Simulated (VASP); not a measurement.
A convergence study with VASP on Al (fcc): one setting is varied, all else stays as given below, so the limit is that of these other settings. Each run relaxes cell and ions from the cell shown. The basis is that of the starting cell, so low cut-offs carry a Pulay error.

```xyz
1
Lattice="0.0000 2.0250 2.0250 2.0250 0.0000 2.0250 2.0250 2.0250 0.0000" Properties=species:S:1:pos:R:3 pbc="T T T"
Al     0.0000     0.0000     0.0000
```

The numbers are results of PBEsol GGA, VASP's PBE PAW potentials (set 64) (plane waves; VASP), not measurements. The tightest run used: 700 eV cut-off, 13×13×13 Γ-centred mesh, first-order Methfessel-Paxton smearing of 0.10 eV, potentials Al.

Problem. The settings run are ENCUT = 150; ENCUT = 200; ENCUT = 250; ENCUT = 300; ENCUT = 350; ENCUT = 400; ENCUT = 450; ENCUT = 500; ENCUT = 550; ENCUT = 600; ENCUT = 650; ENCUT = 700. From which on does the relaxed volume stay within 0.02 Å³/atom of the tightest run?

Solution. From ENCUT = 200 on: it is off by 0.016 there and by no more than 0.02 in any finer run, while ENCUT = 150 is off by 0.022.
| setting | relaxed volume (Å³/atom) | E (eV/atom) | plane waves | difference judged (Å³/atom) |
|---|---|---|---|---|
| ENCUT = 150 | 16.198 | -4.0565 | 75 | 0.022 |
| ENCUT = 200 | 16.191 | -4.0712 | 113 | 0.016 |
| ENCUT = 250 | 16.173 | -4.0792 | 169 | 0.002 |
| ENCUT = 300 | 16.162 | -4.0846 | 204 | 0.013 |
| ENCUT = 350 | 16.166 | -4.0873 | 262 | 0.009 |
| ENCUT = 400 | 16.170 | -4.0880 | 310 | 0.006 |
| ENCUT = 450 | 16.174 | -4.0883 | 369 | 0.002 |
| ENCUT = 500 | 16.175 | -4.0884 | 440 | 0.001 |
| ENCUT = 550 | 16.175 | -4.0884 | 531 | 0.000 |
| ENCUT = 600 | 16.175 | -4.0884 | 564 | 0.000 |
| ENCUT = 650 | 16.176 | -4.0885 | 637 | 0.000 |
| ENCUT = 700 | 16.176 | -4.0885 | 725 | 0.000 |

The compound is Al in the fcc structure.
